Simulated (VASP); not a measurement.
Input of a VASP 6.6.1 run:

Contents of INCAR:

```
SYSTEM = ThSb
ALGO = Normal
EDIFF = 1E-7
ENCUT = 520
GGA = PE
ISIF = 2
ISMEAR = 0
LASPH = .True.
LCHARG = .True.
LELF = .True.
LREAL = .False.
LVHAR = .True.
LWAVE = .False.
NBANDS = 16
NELM = 80
PREC = Accurate
SIGMA = 0.05
```

Contents of KPOINTS:

```
k-points
0
Gamma
  4 4 4
  0 0 0
```

Contents of POSCAR:

```
ThSb
1.0
    0.0000000000      3.7240961547      3.7240961547
    3.7240961547      0.0000000000      3.7240961547
    3.7240961547      3.7240961547      0.0000000000
Th Sb
1 1
Direct
    0.0000000000      0.0000000000      0.0000000000
    0.2500000000      0.2500000000      0.2500000000
```

Potentials or basis: VASP PAW PBE potentials, release 64 (Th, Sb).

Command:

```console
$ cat potpaw_PBE.64/Th/POTCAR potpaw_PBE.64/Sb/POTCAR > POTCAR
$ mpirun -np 1 vasp_std > vasp.out
```

(1) Estimate the band gap on the k mesh.

(2) Predict the pressure.

Answers

(1) none (metal or under the smearing width).

(2) -5.0 GPa.

Caveat: the k mesh is coarse (spacing up to 0.37 Å⁻¹), so the values aren't converged; spin-orbit coupling is left out, which moves the levels of the heavy elements.

Time and hardware: the PBE single point behind this (2 atoms in its input) took 32 s (wall time) on one MPI rank of Intel Xeon Platinum 8488C (Sapphire Rapids). The host was shared, so the time is rough.
